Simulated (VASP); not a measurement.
# LuSe (I4/mmm) in VASP: a series of runs

The runs below take LuSe through single point, with PBEsol.

All numbers are computed with VASP 6.6.1; they aren't measurements. Logs are shortened: lines on timing, memory, paths and dates and some standing lists are left out, and cuts for length are marked.

**1. The cell of the first run**

It takes space group I4/mmm (No. 139, tetragonal). The conventional cell has a = 3.897 Å, b = 3.897 Å, c = 5.295 Å, α = 90.00°, β = 90.00°, γ = 90.00°. Lu (site symmetry 4/mmm) has 6 Se at 2.65 to 2.76 Å within 3.5 Å. Within 3.5 Å of Se (site symmetry 4/mmm) lie 6 Lu at 2.65 to 2.76 Å.

**2. Single point, PBEsol (20.10 Å³/atom)**

The input, INCAR:

```
  ALGO = Normal
  EDIFF = 1E-7
  ENCUT = 520
  GGA = PS
  ISIF = 2
  ISMEAR = 0
  LASPH = T
  LCHARG = F
  LREAL = F
  LWAVE = F
  NBANDS = 22
  NELM = 60
  PREC = Accurate
  SIGMA = 0.15
```

The input, KPOINTS:

```
k-points
0
Gamma
  16 16 16
```

The input, POSCAR:

```
LuSe
1.0
    0.0000000000      2.7556976231      2.6473987065
    2.7556976231      0.0000000000      2.6473987065
    2.7556976231      2.7556976231      0.0000000000
Lu Se
1 1
Direct
    0.5000000000      0.5000000000      0.5000000000
    0.0000000000      0.0000000000      0.0000000000
```

Potentials or basis: VASP PAW PBE potentials, release 64 (Lu, Se).

Launch:

```sh
$ cat potpaw_PBE.64/Lu/POTCAR potpaw_PBE.64/Se/POTCAR > POTCAR
$ mpirun -np 1 vasp_std > vasp.out
```

OUTCAR:

```text
EDIFF = 1E-7
   ENCUT = 520
   GGA = PS
   ISIF = 2
   ISMEAR = 0
   LASPH = T
   LREAL = F
   NELM = 60
   PREC = Accurate

 ion  position               nearest neighbor table
   1  0.500  0.500  0.500-   2 2.65   2 2.65   2 2.76   2 2.76   2 2.76   2 2.76
   2  0.000  0.000  0.000-   1 2.65   1 2.65   1 2.76   1 2.76   1 2.76   1 2.76

  LATTYP: Found a body centered tetragonal cell.
 ALAT       =     3.8971449524
 C/A-ratio  =     1.3586349694

  Lattice vectors:

 A1 = (   0.0000000000,  -2.7556976231,  -2.6473987065)
 A2 = (   0.0000000000,   2.7556976231,  -2.6473987065)
 A3 = (   2.7556976231,   0.0000000000,   2.6473987065)

Analysis of symmetry for initial positions (statically):
=====================================================================
 Subroutine PRICEL returns:
 Original cell was already a primitive cell.

 Routine SETGRP: Setting up the symmetry group for a
 body centered tetragonal supercell.

 Subroutine GETGRP returns: Found 16 space group operations
 (whereof 16 operations were pure point group operations)
 out of a pool of 16 trial point group operations.

The static configuration has the point symmetry D_4h.

Analysis of symmetry for dynamics (positions and initial velocities):
=====================================================================
 Subroutine PRICEL returns:
 Original cell was already a primitive cell.

 Routine SETGRP: Setting up the symmetry group for a
 body centered tetragonal supercell.

 Subroutine GETGRP returns: Found 16 space group operations
 (whereof 16 operations were pure point group operations)
 out of a pool of 16 trial point group operations.

The dynamic configuration has the point symmetry D_4h.

 Subroutine INISYM returns: Found 16 space group operations
 (whereof 16 operations are pure point group operations),
 and found     1 'primitive' translations

----------------------------------------------------------------------------------------

                                     Primitive cell

  volume of cell :      40.2080

  direct lattice vectors                    reciprocal lattice vectors
     0.000000000  2.755697623  2.647398707    -0.181442258  0.181442258  0.188864639
     2.755697623  0.000000000  2.647398707     0.181442258 -0.181442258  0.188864639
     2.755697623  2.755697623  0.000000000     0.181442258  0.181442258 -0.188864639

  length of vectors
     3.821333445  3.821333445  3.897144952     0.318610166  0.318610166  0.318610166

  position of ions in fractional coordinates (direct lattice)
     0.500000000  0.500000000  0.500000000
     0.000000000  0.000000000  0.000000000

  ion indices of the primitive-cell ions
   primitive index   ion index
                 1           1
                 2           2

----------------------------------------------------------------------------------------

 KPOINTS: k-points

Automatic generation of k-mesh.
 Grid dimensions read from file:
 generate k-points for:   16   16   16

 Generating k-lattice:

  Cartesian coordinates                     Fractional coordinates (reciprocal lattice)
    -0.011340141  0.011340141  0.011804040     0.062500000  0.000000000  0.000000000
     0.011340141 -0.011340141  0.011804040     0.000000000  0.062500000  0.000000000
     0.011340141  0.011340141 -0.011804040     0.000000000  0.000000000  0.062500000

  Length of vectors
     0.019913135  0.019913135  0.019913135

  Shift w.r.t. Gamma in fractional coordinates (k-lattice)
     0.000000000  0.000000000  0.000000000

 Subroutine IBZKPT returns following result:
 ===========================================

 Found    349 irreducible k-points:

 Following reciprocal coordinates:
            Coordinates               Weight
  0.000000  0.000000  0.000000      1.000000
  0.062500  0.000000  0.000000      8.000000
  0.125000  0.000000  0.000000      8.000000
  0.187500  0.000000  0.000000      8.000000
  0.250000  0.000000  0.000000      8.000000
  0.312500  0.000000  0.000000      8.000000
[... 16 lines left out ...]
 -0.125000  0.062500  0.000000      8.000000
 -0.062500  0.062500  0.000000      4.000000
 [... further k-points ...]
   k-points           NKPTS =    349   k-points in BZ     NKDIM =    349   number of bands    NBANDS=     22
   number of dos      NEDOS =    301   number of ions     NIONS =      2
   total plane-waves  NPLWV =  23520
   dimension x,y,z NGX =    28 NGY =   28 NGZ =   30
   dimension x,y,z NGXF=    56 NGYF=   56 NGZF=   60
   ions per type =               1   1
   NGX,Y,Z   is equivalent  to a cutoff of  12.18, 12.18, 12.80 a.u.
   NGXF,Y,Z  is equivalent  to a cutoff of  24.36, 24.36, 25.60 a.u.
 SYSTEM =  unknown system
   PREC   = accura    normal or accurate (medium, high low for compatibility)
   ISTART =      0    job   : 0-new  1-cont  2-samecut
   ICHARG =      2    charge: 1-file 2-atom 10-const
   ISPIN  =      1    spin polarized calculation?
   LNONCOLLINEAR =      F non collinear calculations
   LSORBIT =      F    spin-orbit coupling
   LASPH  =      T    aspherical Exc in radial PAW
   ENCUT  =  520.0 eV  38.22 Ry    6.18 a.u.   7.11  7.11  7.25*2*pi/ulx,y,z
   NELM   =     60;   NELMIN=  2; NELMDL= -5     # of ELM steps
   EDIFF  = 0.1E-06   stopping-criterion for ELM
   LREAL  =      F    real-space projection
   EDIFFG = 0.1E-05   stopping-criterion for IOM
   NSW    =      0    number of steps for IOM
   IBRION =     -1    ionic relax: 0-MD 1-quasi-New 2-CG
   NFREE  =      0    steps in history (QN), initial steepest desc. (CG)
   ISIF   =      2    stress and relaxation
   ISYM   =      2    0-nonsym 1-usesym 2-fastsym
   POTIM  = 0.5000    time-step for ionic-motion
   TEBEG  =    0.0;   TEEND  =   0.0 temperature during run
   PSTRESS=    0.0 pullay stress
   NELECT =      31.0000    total number of electrons
   NUPDOWN=      -1.0000    fix difference up-down
   EMIN   =  10.00;   EMAX   =-10.00  energy-range for DOS
   EFERMI =   0.00;   METHOD = LEGACY
   ISMEAR =     0;   SIGMA  =   0.15  broadening in eV -4-tet -1-fermi 0-gaus
   EFERMI_NEDOS =   21; number of points for ismear=-14 and -15
   IALGO  =     38    algorithm
   IMIX   =      4    mixing-type and parameters
     AMIX     =   0.40;   BMIX     =  1.00
     AMIX_MAG =   1.60;   BMIX_MAG =  1.00
  volume/ion in A,a.u.               =      20.10       135.67
  Fermi-wavevector in a.u.,A,eV,Ry     =   1.501152  2.836765 30.660135  2.253456
  Thomas-Fermi vector in A             =   2.612559
   LORBIT       =      0    0 simple, 1 ext, 2 COOP (PROOUT), +10 PAW based schemes
   GGA     = PS    functional components
   LHFCALC =     F    Hartree Fock is set to
   AEXX    =    0.0000 exact exchange contribution
   IVDW    =     0    specifies the selected vdW correction
   LEPSILON=     F    determine dielectric tensor
   LRPA    =     F    only Hartree local field effects (RPA)
 non-spin polarized calculation
 Gauss-broadening in eV      SIGMA  =   0.15
  energy-cutoff  :      520.00
  volume of cell :       40.21
 maximum number of plane-waves:      1098
   NGX = 15   NGY = 15   NGZ = 15

 number of electron      31.0000000 magnetization

 Free energy of the ion-electron system (eV)
  ---------------------------------------------------
  ext. energy  EPLUGINS =         0.00000000
  ---------------------------------------------------
  free energy    TOTEN  =       -11.93680073 eV

  energy without entropy =      -11.92758886  energy(sigma->0) =      -11.93219480

 E-fermi :   6.2514     XC(G=0): -11.6310

 val. band max:        6.2470641525   @ k =  -0.0625   0.0000   0.0625
 cond. band min:       6.2696377274   @ k =   0.0625   0.0000   0.0000
 fundamental gap:      0.0225735749
 Fermi energy:         6.2514373864

 k-point     1 :       0.0000    0.0000    0.0000
  band No.  band energies     occupation
      1     -50.8661      2.00000
      2     -21.5634      2.00000
      3     -21.5488      2.00000
      4     -21.5488      2.00000
      5      -9.9307      2.00000
      6       0.1488      2.00000
[... 14 lines left out ...]
     21       7.5916      0.00000
     22      12.8807      0.00000

 k-point     2 :       0.0625    0.0000    0.0000
  band No.  band energies     occupation
      1     -50.8658      2.00000
      2     -21.5698      2.00000
      3     -21.5537      2.00000
      4     -21.5498      2.00000
      5      -9.8806      2.00000
      6       0.1392      2.00000
[... 14 lines left out ...]
     21       7.8893      0.00000
     22      13.0850      0.00000

 k-point     3 :       0.1250    0.0000    0.0000
  band No.  band energies     occupation
      1     -50.8649      2.00000
      2     -21.5976      2.00000
      3     -21.5578      2.00000
      4     -21.5529      2.00000
      5      -9.7348      2.00000
      6       0.0968      2.00000
[... 14 lines left out ...]
     21       8.6701      0.00000
     22      13.6527      0.00000

 k-point     4 :       0.1875    0.0000    0.0000
  band No.  band energies     occupation
      1     -50.8637      2.00000
      2     -21.6426      2.00000
      3     -21.5601      2.00000
      4     -21.5574      2.00000
      5      -9.5076      2.00000
      6      -0.0106      2.00000
[... 14 lines left out ...]
     21       9.6790      0.00000
     22      14.3604      0.00000

 k-point     5 :       0.2500    0.0000    0.0000
  band No.  band energies     occupation
      1     -50.8622      2.00000
      2     -21.6952      2.00000
      3     -21.5628      2.00000
      4     -21.5622      2.00000
      5      -9.2227      2.00000
      6      -0.2920      2.00000
[... 14 lines left out ...]
     21      10.6485      0.00000
     22      14.3451      0.00000

 k-point     6 :       0.3125    0.0000    0.0000
  band No.  band energies     occupation
      1     -50.8607      2.00000
      2     -21.7470      2.00000
      3     -21.5681      2.00000
      4     -21.5642      2.00000
      5      -8.9143      2.00000
      6      -0.8071      2.00000
[... 14 lines left out ...]
     21      11.2722      0.00000
     22      14.0764      0.00000

 k-point     7 :       0.3750    0.0000    0.0000
  band No.  band energies     occupation
      1     -50.8594      2.00000
      2     -21.7902      2.00000
      3     -21.5726      2.00000
      4     -21.5658      2.00000
      5      -8.6286      2.00000
      6      -1.3398      2.00000
[... 324 lines left out ...]
      6      -0.9448      2.00000
[... 14 lines left out ...]
     21      11.5143      0.00000
     22      14.0026      0.00000

 k-point    21 :      -0.2500    0.0625    0.0000
  band No.  band energies     occupation
      1     -50.8615      2.00000
      2     -21.7057      2.00000
      3     -21.5768      2.00000
      4     -21.5610      2.00000
      5      -9.1322      2.00000
      6      -0.4340      2.00000
[... 14 lines left out ...]
     21      10.5881      0.00000
     22      14.0229      0.00000

 k-point    22 :      -0.1875    0.0625    0.0000
  band No.  band energies     occupation
      1     -50.8630      2.00000
      2     -21.6535      2.00000
      3     -21.5750      2.00000
      4     -21.5557      2.00000
      5      -9.4148      2.00000
      6      -0.0856      2.00000
[... 14 lines left out ...]
     21       9.8481      0.00000
     22      14.5277      0.00000

 k-point    23 :      -0.1250    0.0625    0.0000
  band No.  band energies     occupation
      1     -50.8644      2.00000
      2     -21.6063      2.00000
      3     -21.5727      2.00000
      4     -21.5516      2.00000
      5      -9.6493      2.00000
      6       0.0626      2.00000
[... 14 lines left out ...]
     21       8.8480      0.00000
     22      14.0100      0.00000

 k-point    24 :      -0.0625    0.0625    0.0000
  band No.  band energies     occupation
      1     -50.8653      2.00000
      2     -21.5717      2.00000
      3     -21.5702      2.00000
      4     -21.5496      2.00000
      5      -9.8099      2.00000
      6       0.1214      2.00000
[... 14 lines left out ...]
     21       7.9583      0.00000
     22      13.3849      0.00000

 [... further k-points ...]

------------------------ aborting loop because EDIFF is reached ----------------------------------------

  FORCE on cell =-STRESS in cart. coord.  units (eV):
  Direction    XX          YY          ZZ          XY          YZ          ZX
  --------------------------------------------------------------------------------------
  -------------------------------------------------------------------------------------
  Total        0.9004770      0.9004770      3.9817999      0.0000000     -0.0000000      0.0000000
  in kB       35.8815121     35.8815121    158.6636863      0.0000000     -0.0000000      0.0000000
  external PRESSURE =      76.8089035 kB  Pullay stress =       0.0000000 kB

 VOLUME and BASIS-vectors are now :
 -----------------------------------------------------------------------------
  energy-cutoff  :      520.00
  volume of cell :       40.21
      direct lattice vectors                 reciprocal lattice vectors
     0.000000000  2.755697623  2.647398707    -0.181442258  0.181442258  0.188864639
     2.755697623  0.000000000  2.647398707     0.181442258 -0.181442258  0.188864639
     2.755697623  2.755697623  0.000000000     0.181442258  0.181442258 -0.188864639

 POSITION                                       TOTAL-FORCE (eV/Angst)
 -----------------------------------------------------------------------------------
      2.75570      2.75570      2.64740        -0.000000      0.000000      0.000000
      0.00000      0.00000      0.00000         0.000000     -0.000000     -0.000000
 -----------------------------------------------------------------------------------
    total drift:                                0.000000      0.000000      0.000000

  FREE ENERGIE OF THE ION-ELECTRON SYSTEM (eV)
  ---------------------------------------------------
  free  energy   TOTEN  =       -11.9368007339 eV

  energy  without entropy=      -11.9275888625  energy(sigma->0) =      -11.93219480
```

Run time: 4.9 min. Hardware: 1 thread of Intel Xeon Platinum 8259CL at 2.50GHz (Skylake/Cascade Lake), shared host; peak memory 0.44 GiB.

Results:

| Item | Value |
| --- | --- |
| Free energy | -11.9368 eV |
| Pressure | 7.7 GPa |
| Band gap on the k mesh | zero (an odd number of electrons rules out a gap without spin polarisation) |

Levels at points of the mesh, in eV from the Fermi level:
| k point | band 13 | band 14 | band 15 | band 16 | band 17 | band 18 | band 19 | band 20 |
| --- | --- | --- | --- | --- | --- | --- | --- | --- |
| (0.00, 0.00, 0.00) | -2.83 | -2.83 | -2.68 | -0.46 | -0.46 | -0.05 | 0.37 | 0.56 |
| (0.50, 0.00, 0.00) | -5.86 | -5.38 | -5.37 | 1.76 | 2.78 | 2.92 | 3.02 | 5.63 |
| (0.50, 0.50, 0.00) | -5.87 | -4.12 | -4.12 | -2.69 | 1.46 | 2.21 | 4.04 | 4.04 |
| (0.50, 0.00, 0.50) | -5.87 | -3.90 | -3.87 | -2.67 | 1.47 | 2.14 | 3.95 | 4.25 |

Caveat: the stress differs along the axes, from 4 to 16 GPa; the PAW data sets were made with another functional, which shifts forces and pressure a little; spin-orbit coupling is left out, which moves the levels of the heavy elements; an odd number of electrons without spin polarisation forces a metal; a magnetic or distorted state may lie lower.

(Continued in part 2 of 3.)

The gap in the log of VASP goes by the Fermi energy; the results here count the filled bands.